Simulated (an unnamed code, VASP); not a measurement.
# CdS in two plane-wave programs, part 2 of 2

Wanted: the spread between two codes on one cell, functional and k mesh. The cell is taken from a series of runs on this material, whose earlier steps may have relaxed, scaled, displaced or heated it; both programs get it as it stands.

VASP 6.6.1 and the unnamed code.

So far. Step 2 (unnamed code: single point, HSE06): The run ends at a pressure of 1.31 GPa, with forces up to 0.0063 eV/Å.

**3. VASP: single point, HSE06**

Level of this step: HSE06; plane waves and PAW (Cd, S) (VASP).

The same cell, functional, mesh and smearing now go to VASP, with its own data sets.

Lines of VASP's logs that name or quote its potential files are left out.

The run reads the wave functions of an earlier VASP run, which isn't shown here.

INCAR reads:

```
SYSTEM = CdS
PREC = Accurate
ENCUT = 400
EDIFF = 1E-06
NELM = 100
ISMEAR = -1
SIGMA = 0.02
LREAL = .FALSE.
ALGO = Normal
LHFCALC = .TRUE.
AEXX = 0.25
GGA = PE
HFSCREEN = 0.208
LASPH = .TRUE.
NBANDS = 24
PRECFOCK = Fast
LORBIT = 11
LWAVE = .FALSE.
LCHARG = .FALSE.
KPAR = 8
ISIF = 2
```

POSCAR reads:

```
CdS
1.0
    4.1654884600      0.0000000000      0.0000000000
   -2.0827442300      3.6074188255      0.0000000000
    0.0000000000      0.0000000000      6.6475319421
Cd S
2 2
Direct
    0.3333333333      0.6666666667      0.0021774676
    0.6666666667      0.3333333333      0.5021774676
    0.6666666667      0.3333333333      0.1211755324
    0.3333333333      0.6666666667      0.6211755324
```

KPOINTS reads:

```
Automatic mesh
0
Gamma
5 5 3
0 0 0
```

Potentials, in the order of the species: Cd and S (PBE family, release 64).

On the command line:

```sh
$ mpirun -np 8 vasp_std
```

Numbers of over 12 decimals in the logs are rounded to 6 here.

Output:

```text
[banner, memory and clock lines left out]
running    8 mpi-ranks, on    1 nodes
 distrk:  each k-point on    1 cores,    8 groups
 distr:  one band on    1 cores,    1 groups

 POSCAR found type information on POSCAR CdS
 POSCAR found :  2 types and       4 ions
|                                                                             |
|           W    W    AA    RRRRR   N    N  II  N    N   GGGG   !!!           |
|           W    W   A  A   R    R  NN   N  II  NN   N  G    G  !!!           |
|           W    W  A    A  R    R  N N  N  II  N N  N  G       !!!           |
|           W WW W  AAAAAA  RRRRR   N  N N  II  N  N N  G  GGG   !            |
|           WW  WW  A    A  R   R   N   NN  II  N   NN  G    G                |
|           W    W  A    A  R    R  N    N  II  N    N   GGGG   !!!           |
|                                                                             |
|     For optimal performance we recommend to set                             |
|       NCORE = 2 up to number-of-cores-per-socket                            |
|     NCORE specifies how many cores store one orbital (NPAR=cpu/NCORE).      |
|     This setting can greatly improve the performance of VASP for DFT.       |
|     The default, NCORE=1 might be grossly inefficient on modern             |
|     multi-core architectures or massively parallel machines. Do your        |
|     Unfortunately you need to use the default for GW and RPA                |
|     calculations (for HF NCORE is supported but not extensively tested      |
|     yet).                                                                   |
|                                                                             |

 LDA part: xc-table for (Slater+PW92), standard interpolation
 found WAVECAR, reading the header
 POSCAR, INCAR and KPOINTS ok, starting setup
 FFT: planning ... GRIDC
 FFT: planning ... GRID_SOFT
 FFT: planning ... GRID
 reading WAVECAR
 the WAVECAR file was read successfully
 initial charge from wavefunction
 entering main loop
       N       E                     dE             d eps       ncg     rms          rms(c)
DAV:   1    -0.152188763000E+02   -0.15219E+02   -0.80383E-01   488   0.744E+00    0.240E+00
DAV:   2    -0.152257108371E+02   -0.68345E-02   -0.86266E-02   560   0.325E+00    0.136E+00
DAV:   3    -0.152238774503E+02    0.18334E-02   -0.74241E-03   568   0.896E-01    0.873E-01
DAV:   4    -0.152235549215E+02    0.32253E-03   -0.86238E-04   568   0.241E-01    0.532E-01
DAV:   5    -0.152234797657E+02    0.75156E-04   -0.12773E-04   568   0.716E-02    0.318E-01
DAV:   6    -0.152234551115E+02    0.24654E-04   -0.17803E-05   576   0.300E-02    0.185E-01
DAV:   7    -0.152234451066E+02    0.10005E-04   -0.37726E-06   568   0.152E-02    0.107E-01
DAV:   8    -0.152234413993E+02    0.37072E-05   -0.18034E-06   512   0.982E-03    0.618E-02
DAV:   9    -0.152234401258E+02    0.12736E-05   -0.74152E-07   384   0.633E-03    0.363E-02
DAV:  10    -0.152234396350E+02    0.49083E-06   -0.28535E-07   344   0.406E-03
   1 F= -.15223440E+02 E0= -.15223440E+02  d E =-.434621E-11
```

OUTCAR, selected parts (step 3):

```text
ion  position               nearest neighbor table
   1  0.333  0.667  0.002-   3 2.53   3 2.53   3 2.53   4 2.53
   2  0.667  0.333  0.502-   4 2.53   4 2.53   4 2.53   3 2.53
   3  0.667  0.333  0.121-   1 2.53   1 2.53   1 2.53   2 2.53
   4  0.333  0.667  0.621-   2 2.53   2 2.53   2 2.53   1 2.53

  LATTYP: Found a hexagonal cell.
 ALAT       =     4.1654884600
 C/A-ratio  =     1.5958589265

 Subroutine GETGRP returns: Found 12 space group operations
 (whereof  6 operations were pure point group operations)

The static configuration has the point symmetry C_3v.
 The point group associated with its full space group is C_6v.

 Found     10 irreducible k-points:

   k-points           NKPTS =     10   k-points in BZ     NKDIM =     75   number of bands    NBANDS=     24

   dimension x,y,z NGX =    28 NGY =   28 NGZ =   48
   dimension x,y,z NGXF=    56 NGYF=   56 NGZF=   96

   ENCUT  =  400.0 eV  29.40 Ry    5.42 a.u.   6.79  6.79 10.84*2*pi/ulx,y,z

   NELECT =      36.0000    total number of electrons

 k-points in reciprocal lattice and weights: Automatic mesh
   0.00000000  0.00000000  0.00000000       0.013
   0.20000000  0.00000000  0.00000000       0.080
   0.40000000  0.00000000  0.00000000       0.080
   0.20000000  0.20000000  0.00000000       0.080
   0.40000000  0.20000000  0.00000000       0.080
   0.00000000  0.00000000  0.33333333       0.027
   0.20000000  0.00000000  0.33333333       0.160
   0.40000000  0.00000000  0.33333333       0.160
   0.20000000  0.20000000  0.33333333       0.160
   0.40000000  0.20000000  0.33333333       0.160

  exchange ACFDT corr.  =         0.00000000  see jH, gK, PRB 81, 115126

 average (electrostatic) potential at core
       1 -32.8646       2 -32.8646       3 -85.5822       4 -85.5822

 E-fermi :   1.0484

 k-point     1 :       0.0000    0.0000    0.0000
  band No.  band energies     occupation
    ...
     14      -0.2488      2.00000
     15      -0.2488      2.00000
     16       0.5841      2.00000
     17       0.5841      2.00000
     18       0.5992      2.00000
     19       2.8523      0.00000
     20       4.3437      0.00000
     21       8.1508      0.00000
     22       8.1508      0.00000
     23       8.7641      0.00000
    ...

 k-point     2 :       0.2000    0.0000    0.0000
  band No.  band energies     occupation
    ...
     14      -1.5586      2.00000
     15      -0.9349      2.00000
     16      -0.7085      2.00000
     17       0.2828      2.00000
     18       0.3027      2.00000
     19       4.2785      0.00000
     20       5.4535      0.00000
     21       7.3272      0.00000
     22       8.4146      0.00000
     23       8.7055      0.00000
    ...

 k-point     3 :       0.4000    0.0000    0.0000
  band No.  band energies     occupation
    ...
     14      -2.8364      2.00000
     15      -2.2591      2.00000
     16      -1.3443      2.00000
     17      -0.5122      2.00000
     18      -0.1499      2.00000
     19       5.3729      0.00000
     20       5.5082      0.00000
     21       6.9182      0.00000
     22       8.1884      0.00000
     23       8.8524      0.00000
    ...

  Total        0.5309668      0.5309668      1.0915133      0.0000000      0.0000000      0.0000000
  in kB        8.5163790      8.5163790     17.5071998      0.0000000      0.0000000      0.0000000
  external PRESSURE =      11.5133192 kB  Pullay stress =       0.0000000 kB

  energy-cutoff  :      400.00
  volume of cell :       99.89
      direct lattice vectors                 reciprocal lattice vectors
     4.165488460  0.000000000  0.000000000     0.240067884  0.138603257  0.000000000
    -2.082744230  3.607418825  0.000000000     0.000000000  0.277206515  0.000000000
     0.000000000  0.000000000  6.647531942     0.000000000  0.000000000  0.150431771

 POSITION                                       TOTAL-FORCE (eV/Angst)
 -----------------------------------------------------------------------------------
     -0.00000      2.40495      0.01447        -0.000000      0.000000      0.006750
      2.08274      1.20247      3.33824         0.000000      0.000000      0.006750
      2.08274      1.20247      0.80552         0.000000      0.000000     -0.006750
     -0.00000      2.40495      4.12928        -0.000000      0.000000     -0.006750
 -----------------------------------------------------------------------------------
    total drift:                                0.000000     -0.000000     -0.000635

  FREE ENERGIE OF THE ION-ELECTRON SYSTEM (eV)
  ---------------------------------------------------
  free  energy   TOTEN  =       -15.2234396350 eV

  energy  without entropy=      -15.2234396350  energy(sigma->0) =      -15.22343963

 total charge
# of ion       s       p       d       tot
------------------------------------------
    1        0.397   0.319   9.604  10.320
    2        0.397   0.319   9.604  10.320
    3        1.313   2.431   0.000   3.744
    4        1.313   2.431   0.000   3.744
--------------------------------------------------
tot          3.420   5.500  19.208  28.128

[... 3 further parts left out ...]
```

The run ends at a pressure of 1.15 GPa, with forces up to 0.0067 eV/Å.

**4. Side by side**

Known differences besides the potentials themselves: exact exchange at q = 0 is treated differently, which shows on coarse meshes; VASP keeps PBE cores, the unnamed code makes them for the functional; the data sets hold 52 valence electrons in the unnamed code (on its PAW soft_1 files) and 36 in VASP; the cutoff is 600 eV in the unnamed code and 400 eV in VASP; VASP takes a coarser grid for exact exchange (PRECFOCK = Fast). Total energies have different zeros and are not compared.

Compared:

```csv
quantity,unnamed code,VASP,difference
pressure (GPa),1.31,1.15,+0.16
gap on the k mesh (eV),2.253,2.253,-0.001
```

A gap on the mesh is an upper bound, since the band edges may lie between its points.

**5. Results**

| Quantity | Value |
| --- | --- |
| difference in gap on the k mesh (single point, HSE06) | -5.8e-4 eV |

The difference in gap on the k mesh is -5.8e-4 eV (single point, HSE06), within the 0.08 eV picked in this series as the mark of a large difference. The data sets hold unlike numbers of valence electrons (52 in the unnamed code and 36 in VASP), so part of the differences may come from the potentials. How closely two codes agree says nothing of how well the functional describes the real material.

[Lines on the potential files, build, host, timing and source positions are cut from VASP's logs without a mark.]

[Logs are printed without paths, hosts, clocks, repeated set-up lines and the standing remarks that a program may print on its own settings, such as how far it seeks lower states.]

[Hosts, paths, dates, database ids (printed as entryN), source tags and the programs' standing remarks are cut or masked in the printed files.]

[VASP runs that did not converge can be left out without a line of their own.]
